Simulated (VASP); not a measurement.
OSZICAR of a VASP run on CSi215:

### OSZICAR
```
       N       E                     dE             d eps       ncg     rms          rms(c)
DAV:   1    -0.116474753058E+04   -0.11647E+04   -0.90033E-05  3120   0.175E-02    0.913E-03
RMM:   2    -0.116474751300E+04    0.17581E-04   -0.57404E-05  2398   0.620E-03    0.268E-03
RMM:   3    -0.116474751442E+04   -0.14193E-05   -0.19633E-05  2458   0.338E-03    0.220E-03
RMM:   4    -0.116474751423E+04    0.18461E-06   -0.12517E-06  1638   0.134E-03
   1 F= -.11647475E+04 E0= -.11647238E+04  d E =-.473677E-01  mag=     1.0000
```

Which electronic solver shows in the log?

It is blocked Davidson (ALGO = Normal, or the opening steps of other solvers) and then RMM-DIIS (ALGO = Fast or VeryFast). The INCAR had ALGO = Fast.

How was spin treated?

Collinear spin (ISPIN = 2): the summary line carries one mag value, 1.00 μB in the cell.

Can the final energy be trusted as converged?

The calculation finished and met its thresholds. It stopped with EDIFF = 1E-6, NELM = 100 (PBE GGA, plane waves, VASP's PBE PAW potentials (set 64)).  The cell is charged, with a uniform compensating background.  The supercell is sampled at Γ alone, which is coarse: total energies, pressure and levels can be off, energies of defects by several tenths of an eV.

The cell is a supercell with a defect, built from Si (diamond): C_Si, charge -1. Carbon has as many valence electrons as silicon, and the extra electron is spread through the cell in conduction-band levels with fractional occupations, so this is not a bound charge state of the defect. The total moment is imposed (NUPDOWN), so this need not be the lowest spin state.
